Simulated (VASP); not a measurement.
# CeAl2Ge2 (P1) in VASP: single point with r2SCAN+U

Aim: the single point of CeAl2Ge2 with r2SCAN+U.

Program: VASP 6.6.1. These are calculated values, not measurements. Logs are shortened: lines on timing, memory, paths and dates and some standing lists are left out, and cuts for length are marked.

## Step 1: The cell of the first run

The typed cell holds 5 atoms: a = 4.212 Å, b = 4.322 Å, c = 6.807 Å, α = 90.26°, β = 90.54°, γ = 58.60°.

## Step 2: Single point, r2SCAN+U

POSCAR

```
CeAl2Ge2
1.0
    2.0328890000      3.6889560000     -0.0200110000
   -2.1440020000      3.7531070000     -0.0096810000
   -0.0165320000     -0.0274350000      6.8073260000
Ge Al Ce
2 2 1
Direct
    0.3300340000      0.3367550000      0.3221620000
    0.6569840000      0.6879650000      0.7549930000
    0.3795120000      0.3241220000      0.6452820000
    0.7426220000      0.6889740000      0.3350530000
    0.0819500000      0.9794150000      0.9728560000
```

INCAR.step1

```
PREC     = Accurate       # precision mode
ENCUT    = 520            # plane-wave cutoff, eV
ISMEAR   = -1             # smearing method
SIGMA    = 0.1            # smearing width, eV
LREAL    = F              # projectors in reciprocal space
LASPH    = T              # aspherical terms in the spheres
NELM     = 150            # most SCF steps
LMAXMIX  = 6              # l up to which the mixer works
LDAU     = T              # DFT+U
LDAUTYPE = 2            
LDAUL    = -1 -1 3        # shell
LDAUU    = 0 0 6.16       # U, eV
LDAUJ    = 0 0 0        
NBANDS   = 31             # bands
GGA      = PE             # functional
ALGO     = Normal         # electronic algorithm
EDIFF    = 1E-4           # SCF threshold, eV
LWAVE    = T              # write WAVECAR
LCHARG   = F              # write CHGCAR
```

INCAR.step2

```
PREC     = Accurate       # precision mode
ENCUT    = 520            # plane-wave cutoff, eV
EDIFF    = 1E-6           # SCF threshold, eV
ISMEAR   = -1             # smearing method
SIGMA    = 0.1            # smearing width, eV
LREAL    = F              # projectors in reciprocal space
LASPH    = T              # aspherical terms in the spheres
NELM     = 150            # most SCF steps
ALGO     = Normal         # electronic algorithm
ISIF     = 2              # what is computed and relaxed
LWAVE    = F              # write WAVECAR
LCHARG   = T              # write CHGCAR
LMAXMIX  = 6              # l up to which the mixer works
LDAU     = T              # DFT+U
LDAUTYPE = 2            
LDAUL    = -1 -1 3        # shell
LDAUU    = 0 0 6.16       # U, eV
LDAUJ    = 0 0 0        
LDAUPRINT= 1            
METAGGA  = R2SCAN         # meta-GGA
LMIXTAU  = T            
LELF     = T              # ELF
LVHAR    = T            
NBANDS   = 31             # bands
ISTART   = 1
```

KPOINTS

```
Automatic mesh
0
Gamma
  5 5 3
  0.5 0.5 0
```

Potentials or basis: VASP PAW PBE potentials, release 64 (Ge_d, Al, Ce).

Launch:

```console
$ cat potpaw_PBE.64/Ge_d/POTCAR potpaw_PBE.64/Al/POTCAR potpaw_PBE.64/Ce/POTCAR > POTCAR
$ cp INCAR.step1 INCAR
$ mpirun -np 1 vasp_std > vasp.out
$ cp INCAR.step2 INCAR
$ mpirun -np 1 vasp_std > vasp.out
```

OUTCAR:

```text
PREC = Accurate
   ENCUT = 520
   EDIFF = 1E-6
   ISMEAR = -1
   LREAL = F
   LASPH = T
   NELM = 150
   ISIF = 2
   METAGGA = R2SCAN
   ISTART = 1

 ion  position               nearest neighbor table
   1  0.330  0.337  0.322-   4 2.13   3 2.21   4 2.41   4 2.85
   2  0.657  0.688  0.755-   3 2.48   3 2.51   5 2.55   3 2.71   4 2.89   5 3.01   5 3.05
   3  0.380  0.324  0.645-   1 2.21   2 2.48   2 2.51   2 2.71   4 3.11   4 3.16
   4  0.743  0.689  0.335-   1 2.13   1 2.41   1 2.85   2 2.89   3 3.11   3 3.16
   5  0.082  0.979  0.973-   2 2.55   2 3.01   2 3.05

  LATTYP: Found a triclinic cell.
 ALAT       =    12.9613301109
 B/A-ratio  =     0.5547559870
 C/A-ratio  =     0.6208578371
 COS(alpha) =     0.0020368067
 COS(beta)  =     0.5336316988
 COS(gamma) =     0.8349586546

  Lattice vectors:

 A1 = (  10.4032030000,   3.5880890000,  -6.8479970000)
 A2 = (   6.2097800000,   3.6248050000,  -0.0303410000)
 A3 = (   2.1605340000,  -3.7256720000,  -6.7976450000)

Analysis of symmetry for initial positions (statically):
=====================================================================
 Subroutine PRICEL returns:
 Original cell was already a primitive cell.

 Routine SETGRP: Setting up the symmetry group for a
 triclinic supercell.

 Subroutine GETGRP returns: Found  1 space group operations
 (whereof  1 operations were pure point group operations)
 out of a pool of  2 trial point group operations.

The static configuration has the point symmetry C_1 .

Analysis of symmetry for dynamics (positions and initial velocities):
=====================================================================
 Subroutine PRICEL returns:
[... 187 lines left out ...]
  o =  0.0054  v =  0.0000  0.0000  0.0000  0.0000  0.0000  0.0000  0.0000  0.3230  0.4539  0.7488 -0.1200  0.0994  0.2180 -0.2392      0.0000  0.0000  0.0000  0.0000  0.0000  0.0000  0.0000  0.0000  0.0000  0.0000  0.0000  0.0000  0.0000  0.0000
  o =  0.0070  v = -0.0386 -0.6045  0.2272  0.1600 -0.4300  0.1813 -0.5815  0.0000  0.0000  0.0000  0.0000  0.0000  0.0000  0.0000      0.0000  0.0000  0.0000  0.0000  0.0000  0.0000  0.0000  0.0000  0.0000  0.0000  0.0000  0.0000  0.0000  0.0000
  o =  0.0070  v =  0.0000  0.0000  0.0000  0.0000  0.0000  0.0000  0.0000 -0.0386 -0.6045  0.2272  0.1600 -0.4300  0.1813 -0.5815      0.0000  0.0000  0.0000  0.0000  0.0000  0.0000  0.0000  0.0000  0.0000  0.0000  0.0000  0.0000  0.0000  0.0000
  o =  0.0091  v =  0.0000  0.0000  0.0000  0.0000  0.0000  0.0000  0.0000  0.7673  0.1607 -0.2788  0.2661 -0.4760 -0.0649  0.0780      0.0000  0.0000  0.0000  0.0000  0.0000  0.0000  0.0000  0.0000  0.0000  0.0000  0.0000  0.0000  0.0000  0.0000
  o =  0.0091  v =  0.7673  0.1607 -0.2788  0.2661 -0.4760 -0.0649  0.0780  0.0000  0.0000  0.0000  0.0000  0.0000  0.0000  0.0000      0.0000  0.0000  0.0000  0.0000  0.0000  0.0000  0.0000  0.0000  0.0000  0.0000  0.0000  0.0000  0.0000  0.0000
  o =  0.0102  v = -0.0063  0.0879 -0.3351 -0.0353  0.0700  0.9348  0.0081  0.0000  0.0000  0.0000  0.0000  0.0000  0.0000  0.0000      0.0000  0.0000  0.0000  0.0000  0.0000  0.0000  0.0000  0.0000  0.0000  0.0000  0.0000  0.0000  0.0000  0.0000
  o =  0.0102  v =  0.0000  0.0000  0.0000  0.0000  0.0000  0.0000  0.0000 -0.0063  0.0879 -0.3351 -0.0353  0.0700  0.9348  0.0081      0.0000  0.0000  0.0000  0.0000  0.0000  0.0000  0.0000  0.0000  0.0000  0.0000  0.0000  0.0000  0.0000  0.0000
  o =  0.3985  v =  0.4637 -0.5475  0.1274  0.1957  0.6221  0.0593  0.2005  0.0000  0.0000  0.0000  0.0000  0.0000  0.0000  0.0000      0.0000  0.0000  0.0000  0.0000  0.0000  0.0000  0.0000  0.0000  0.0000  0.0000  0.0000  0.0000  0.0000  0.0000
  o =  0.3985  v =  0.0000  0.0000  0.0000  0.0000  0.0000  0.0000  0.0000  0.4637 -0.5475  0.1274  0.1957  0.6221  0.0593  0.2005      0.0000  0.0000  0.0000  0.0000  0.0000  0.0000  0.0000  0.0000  0.0000  0.0000  0.0000  0.0000  0.0000  0.0000

 number of electron      45.9999997 magnetization

 Free energy of the ion-electron system (eV)
  ---------------------------------------------------
  ext. energy  EPLUGINS =         0.00000000
  ---------------------------------------------------
  free energy    TOTEN  =       -69.99355851 eV

  energy without entropy =      -69.85083774  energy(sigma->0) =      -69.92219812

 E-fermi :   7.2573     XC(G=0): -11.0454

 val. band max:        7.2473557177   @ k =   0.1000  -0.3000   0.3333
 cond. band min:       7.2933709287   @ k =   0.3000   0.3000   0.3333
 fundamental gap:      0.0460152110
 Fermi energy:         7.2573255037

 k-point     1 :       0.1000    0.1000   -0.0000
  band No.  band energies     occupation
      1     -29.4349      2.00000
      2     -18.0587      2.00000
      3     -17.9927      2.00000
      4     -17.9762      2.00000
      5     -17.9612      2.00000
      6     -17.9354      2.00000
[... 805 lines left out ...]
     30       9.8951      0.00000
     31      10.0461      0.00000

 [... further k-points ...]

------------------------ aborting loop because EDIFF is reached ----------------------------------------

  FORCE on cell =-STRESS in cart. coord.  units (eV):
  Direction    XX          YY          ZZ          XY          YZ          ZX
  --------------------------------------------------------------------------------------
  -------------------------------------------------------------------------------------
  Total       11.9906088      1.8154844      8.4975818      4.0988691     -1.4338666     -2.1871231
  in kB      181.6218521     27.4991574    128.7129438     62.0856049    -21.7187902    -33.1283720
  external PRESSURE =     112.6113177 kB  Pullay stress =       0.0000000 kB

 VOLUME and BASIS-vectors are now :
 -----------------------------------------------------------------------------
  energy-cutoff  :      520.00
  volume of cell :      105.78
      direct lattice vectors                 reciprocal lattice vectors
     2.032889000  3.688956000 -0.020011000     0.241534551  0.137982110  0.001142679
    -2.144002000  3.753107000 -0.009681000    -0.237403334  0.130826619 -0.000049289
    -0.016532000 -0.027435000  6.807326000     0.000372400  0.000591670  0.146903849

 POSITION                                       TOTAL-FORCE (eV/Angst)
 -----------------------------------------------------------------------------------
     -0.05641      2.47252      2.18320         3.179158      2.612848     -4.088312
     -0.15190      4.98488      5.11968         2.473443      1.366568     -1.895716
      0.06592      2.59876      4.38191        -0.412517     -0.072744      2.556345
      0.02697      5.31610      2.25928        -3.119120     -2.707615      0.614861
     -1.94936      3.95147      6.61143        -2.120963     -1.199057      2.812821
 -----------------------------------------------------------------------------------
    total drift:                               -0.008451     -0.001242      0.003989

  FREE ENERGIE OF THE ION-ELECTRON SYSTEM (eV)
  ---------------------------------------------------
  free  energy   TOTEN  =       -69.9935585051 eV

  energy  without entropy=      -69.8508377411  energy(sigma->0) =      -69.92219812
```

OUTCAR.step1:

```text
PREC = Accurate
   ENCUT = 520
   ISMEAR = -1
   LREAL = F
   LASPH = T
[... 1055 lines left out ...]
     -0.15190      4.98488      5.11968         2.486229      1.348393     -1.538037
      0.06592      2.59876      4.38191        -0.421495     -0.048969      2.771124
      0.02697      5.31610      2.25928        -3.116959     -2.682292      0.265861
     -1.94936      3.95147      6.61143        -2.091608     -1.163194      2.728076
 -----------------------------------------------------------------------------------
    total drift:                               -0.054820     -0.036420      0.088902

  FREE ENERGIE OF THE ION-ELECTRON SYSTEM (eV)
  ---------------------------------------------------
  free  energy   TOTEN  =       -19.8356480997 eV

  energy  without entropy=      -19.6544944693  energy(sigma->0) =      -19.74507128
```

OSZICAR.step1:

```text
N       E                     dE             d eps       ncg     rms          rms(c)
DAV:   1     0.442484936233E+03    0.44248E+03   -0.20333E+04  2611   0.289E+03
DAV:   2     0.717191598438E+02   -0.37077E+03   -0.33296E+03  2460   0.665E+02
DAV:   3    -0.175012426721E+02   -0.89220E+02   -0.86822E+02  2913   0.198E+02
[... 11 lines left out ...]
DAV:  15    -0.198405784961E+02    0.37105E-01   -0.10539E-01  3735   0.105E+00    0.895E-01
DAV:  16    -0.198352213073E+02    0.53572E-02   -0.94928E-03  3884   0.369E-01    0.867E-01
DAV:  17    -0.198354985642E+02   -0.27726E-03   -0.22664E-04  2151   0.104E-01    0.866E-01
DAV:  18    -0.198357263228E+02   -0.22776E-03   -0.35356E-05  1490   0.371E-02    0.854E-01
DAV:  19    -0.198356480997E+02    0.78223E-04   -0.10670E-05  1241   0.230E-02
   1 F= -.19835648E+02 E0= -.19745071E+02  d E =-.181154E+00
```

It took 33 min on 1 thread of Intel Xeon Platinum 8259CL at 2.50GHz (Skylake/Cascade Lake), shared host; peak memory 0.35 GiB.

What came out:

- Free energy: -69.9936 eV
- Pressure: 11.3 GPa
- Largest force: 5.801 eV/Å
- Band gap on the k mesh: zero (bands 23 and 24 overlap by 0.15 eV)

Forces on the atoms (eV/Å):
```
Ge   3.179  2.613 -4.088
Ge   2.473  1.367 -1.896
Al  -0.413 -0.073  2.556
Al  -3.119 -2.708  0.615
Ce  -2.121 -1.199  2.813
```

Levels at points of the mesh, in eV from the Fermi level:
| k point | band 19 | band 20 | band 21 | band 22 | band 23 | band 24 | band 25 | band 26 | band 27 | band 28 |
| --- | --- | --- | --- | --- | --- | --- | --- | --- | --- | --- |
| (0.50, 0.50, 0.00) | -3.60 | -3.29 | -2.79 | -2.36 | -0.98 | 0.11 | 1.61 | 2.15 | 2.34 | 2.49 |

Eigenvalues of the final occupation matrices:
```tsv
site	spin	trace	eigenvalues
site 5 f	1	0.44	0.00 0.00 0.01 0.01 0.01 0.01 0.40
site 5 f	2	0.44	0.00 0.00 0.01 0.01 0.01 0.01 0.40
```

Caveat: the stress differs along the axes, from 3 to 18 GPa; the PAW data sets were made with another functional, which shifts forces and pressure a little; spin-orbit coupling is left out, which moves the levels of the heavy elements; U without spin polarisation on a metal has little footing. Spin polarisation is off, so any magnetic state and its effect on volume and gap are missing.

The gap in the log of VASP goes by the Fermi energy; the results here count the filled bands.